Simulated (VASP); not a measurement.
Level of theory: PBE GGA, VASP's PBE PAW potentials (set 64) (plane waves; VASP).

The input files of a VASP run:

INCAR:
```
SYSTEM=PtTe2
PREC=Normal; ENCUT=400; LREAL=.FALSE.
LASPH=.TRUE.
EDIFF=1E-5; NELM=100; NELMIN=4
ALGO=Fast; LMAXMIX=6
ISMEAR=1; SIGMA=0.1
GGA=PE
IBRION=2; NSW=20; ISIF=2
EDIFFG=-0.03
LWAVE=.FALSE.; LCHARG=.FALSE.
```

File KPOINTS:
```
Regular mesh
0
Gamma
 12 12 8
```

POSCAR:
```
PtTe2
1
    4.0830660211     0.0000000000     0.0000000000
   -2.0415330106     3.5360385076     0.0000000000
    0.0000000000     0.0000000000     5.3903897649
Te Pt
2 1
Direct
  0.3333330000   0.6666670000   0.2540000000
  0.6666670000   0.3333330000   0.7460000000
  0.0000000000   0.0000000000   0.0000000000
```

POTCAR, in this order: Te Pt (PBE.64 set). Program: vasp_std.

Output of the run:

**OSZICAR**
```
       N       E                     dE             d eps       ncg     rms          rms(c)
DAV:   1     0.922221124157E+02    0.92222E+02   -0.79788E+03  3986   0.993E+02
DAV:   2    -0.103273995891E+02   -0.10255E+03   -0.10012E+03  5186   0.192E+02
DAV:   3    -0.139076329566E+02   -0.35802E+01   -0.35574E+01  4658   0.395E+01
DAV:   4    -0.139594879550E+02   -0.51855E-01   -0.51833E-01  5783   0.505E+00
DAV:   5    -0.139598797710E+02   -0.39182E-03   -0.39178E-03  4903   0.342E-01    0.122E+01
RMM:   6    -0.137054626567E+02    0.25442E+00   -0.18585E+00  3930   0.897E+00    0.761E+00
RMM:   7    -0.135927974390E+02    0.11267E+00   -0.30056E-01  3930   0.363E+00    0.406E+00
RMM:   8    -0.135713085845E+02    0.21489E-01   -0.76536E-02  3930   0.209E+00    0.381E-01
RMM:   9    -0.135704025871E+02    0.90600E-03   -0.94371E-03  3955   0.694E-01    0.257E-01
RMM:  10    -0.135703608118E+02    0.41775E-04   -0.20704E-03  3947   0.362E-01    0.115E-01
RMM:  11    -0.135703655693E+02   -0.47575E-05   -0.55964E-04  3995   0.175E-01    0.227E-02
RMM:  12    -0.135703643962E+02    0.11731E-05   -0.84850E-05  3683   0.665E-02
   1 F= -.13570364E+02 E0= -.13570688E+02  d E =-.135704E+02
       N       E                     dE             d eps       ncg     rms          rms(c)
DAV:   1    -0.135705683749E+02   -0.20281E-03   -0.66318E-03  4826   0.458E-01    0.450E-02
RMM:   2    -0.135705816865E+02   -0.13312E-04   -0.16745E-04  3644   0.841E-02    0.176E-02
RMM:   3    -0.135705839451E+02   -0.22586E-05   -0.16485E-05  2352   0.327E-02    0.119E-02
RMM:   4    -0.135705850314E+02   -0.10862E-05   -0.33948E-06  2063   0.147E-02
   2 F= -.13570585E+02 E0= -.13570918E+02  d E =-.220635E-03
```

### OUTCAR
```
------------------------ aborting loop because EDIFF is reached ----------------------------------------
  FORCE on cell =-STRESS in cart. coord.  units (eV):
  Direction    XX          YY          ZZ          XY          YZ          ZX
  --------------------------------------------------------------------------------------
  Total       -0.0074141     -0.0074141     -0.0756079      0.0000000     -0.0000000      0.0000000
  in kB       -0.1526327     -0.1526327     -1.5565177      0.0000000     -0.0000000      0.0000000
  external PRESSURE =      -0.6205944 kB  Pullay stress =       0.0000000 kB
  volume of cell :       77.83
      direct lattice vectors                 reciprocal lattice vectors
     4.083066021  0.000000000  0.000000000     0.244913992  0.141401175  0.000000000
    -2.041533011  3.536038508  0.000000000     0.000000000  0.282802350  0.000000000
     0.000000000  0.000000000  5.390389765     0.000000000  0.000000000  0.185515342
  FREE ENERGIE OF THE ION-ELECTRON SYSTEM (eV)
  ---------------------------------------------------
  free  energy   TOTEN  =       -13.5705850314 eV

  energy  without entropy=      -13.5715851140  energy(sigma->0) =      -13.57091839

 reached required accuracy - stopping structural energy minimisation
```
(Selected blocks of OUTCAR.)

### CONTCAR
```
PtTe2
   1.00000000000000
     4.0830660210999996    0.0000000000000000    0.0000000000000000
    -2.0415330105999998    3.5360385075999998    0.0000000000000000
     0.0000000000000000    0.0000000000000000    5.3903897649000001
  Te              Pt
     2     1
Direct
     0.3333330000000032    0.6666669999999968    0.2535071641037480
     0.6666669999999968    0.3333330000000032    0.7464928358962519
     1.0000000000000000    0.0000000000000000    0.0000000000000000
```

The compound is PtTe2 in the 1T layered structure. This run relaxes the ions in a fixed cell. Symmetry was kept, so distortions that lower it aren't found.
